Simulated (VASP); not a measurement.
All values below come from LDA (Ceperley-Alder, Perdew-Zunger), VASP's LDA PAW potentials (set 64) (plane waves; VASP 6.6.1).

Input for VASP

### POSCAR
```
Mg2Sn
1
   -0.0000000000     3.3253102027     3.3253102027
    3.3253102027     0.0000000000     3.3253102027
    3.3253102027     3.3253102027    -0.0000000000
Mg Sn
2 1
Direct
  0.2500000000   0.2500000000   0.2500000000
  0.7500000000   0.7500000000   0.7500000000
  0.0000000000   0.0000000000   1.0000000000
```

### KPOINTS
```
k-points along high-symmetry lines
15
Line-mode
Reciprocal
  0.000000   0.000000   0.000000 ! GAMMA
  0.500000   0.000000   0.500000 ! X

  0.500000   0.000000   0.500000 ! X
  0.625000   0.250000   0.625000 ! U

  0.375000   0.375000   0.750000 ! K
  0.000000   0.000000   0.000000 ! GAMMA

  0.000000   0.000000   0.000000 ! GAMMA
  0.500000   0.500000   0.500000 ! L

  0.500000   0.500000   0.500000 ! L
  0.500000   0.250000   0.750000 ! W

  0.500000   0.250000   0.750000 ! W
  0.500000   0.000000   0.500000 ! X
```

INCAR:
```
SYSTEM=Mg2Sn
PREC=Accurate; ENCUT=400; LREAL=.FALSE.
LASPH=.TRUE.; ICHARG=11
EDIFF=1E-7; NELM=100; ALGO=Normal
LMAXMIX=4
ISMEAR=0; SIGMA=0.05
LWAVE=.FALSE.; LCHARG=.FALSE.; LORBIT=11
```

POTCAR, in this order: Mg Sn_d (LDA.64 set). Program: vasp_std. Read from the step before: CHGCAR.

The run wrote:

OSZICAR:
```
       N       E                     dE             d eps       ncg     rms          rms(c)
DAV:   1     0.825142870370E+02    0.82514E+02   -0.75525E+03  2360   0.124E+03
DAV:   2    -0.139299091381E+01   -0.83907E+02   -0.81982E+02  2400   0.281E+02
DAV:   3    -0.748093738447E+01   -0.60879E+01   -0.59371E+01  3041   0.790E+01
DAV:   4    -0.762792952903E+01   -0.14699E+00   -0.14630E+00  2821   0.134E+01
DAV:   5    -0.763327074185E+01   -0.53412E-02   -0.53405E-02  3249   0.227E+00
DAV:   6    -0.763350199377E+01   -0.23125E-03   -0.23125E-03  3185   0.381E-01
DAV:   7    -0.763350459296E+01   -0.25992E-05   -0.25991E-05  3268   0.382E-02
DAV:   8    -0.763350463414E+01   -0.41179E-07   -0.40928E-07  2820   0.515E-03
   1 F= -.76335046E+01 E0= -.76305398E+01  d E =-.592971E-02
```

### OUTCAR
```
 val. band max:        4.4174373842   @ k =   0.0536   0.0536   0.1071

 cond. band min:       4.4313575181   @ k =   0.0268   0.0268   0.0536



 k-point     1 :       0.0000    0.0000    0.0000
  band No.  band energies     occupation
      1     -16.4765      2.00000
      2     -16.4765      2.00000
      3     -16.4765      2.00000
      4     -16.4311      2.00000
      5     -16.4311      2.00000
      6      -4.9266      2.00000
      7       4.4353      0.63550
      8       4.4353      0.63550
      9       4.4353      0.63550
     10       6.0216      0.00000
     11       6.6697      0.00000
     12       6.6697      0.00000
     13       6.6697      0.00000

 k-point     2 :       0.0357    0.0000    0.0357
  band No.  band energies     occupation
      1     -16.4766      2.00000
      2     -16.4764      2.00000
      3     -16.4764      2.00000
      4     -16.4312      2.00000
      5     -16.4311      2.00000
      6      -4.9120      2.00000
      7       4.2827      1.99988
      8       4.3679      1.84761
      9       4.3679      1.84761
     10       6.1831      0.00000
     11       6.5871      0.00000
     12       6.7593      0.00000
     13       6.7593      0.00000

 k-point     3 :       0.0714    0.0000    0.0714
  band No.  band energies     occupation
      1     -16.4768      2.00000
      2     -16.4761      2.00000
      3     -16.4761      2.00000
      4     -16.4313      2.00000
      5     -16.4309      2.00000
      6      -4.8685      2.00000
      7       3.9358      2.00000
      8       4.1932      2.00000
      9       4.1932      2.00000
     10       6.3813      0.00000
     11       6.5476      0.00000
     12       7.0000      0.00000
     13       7.0000      0.00000

 k-point     4 :       0.1071    0.0000    0.1071
  band No.  band energies     occupation
      1     -16.4770      2.00000
      2     -16.4756      2.00000
      3     -16.4756      2.00000
      4     -16.4314      2.00000
...
```

The density is held fixed in this step, so its total energy and stress have no physical meaning. Unless said otherwise, spin-orbit coupling is left out, though it shifts the bands of the heavy elements here.

The compound is Mg2Sn in the antifluorite structure. It was relaxed first.
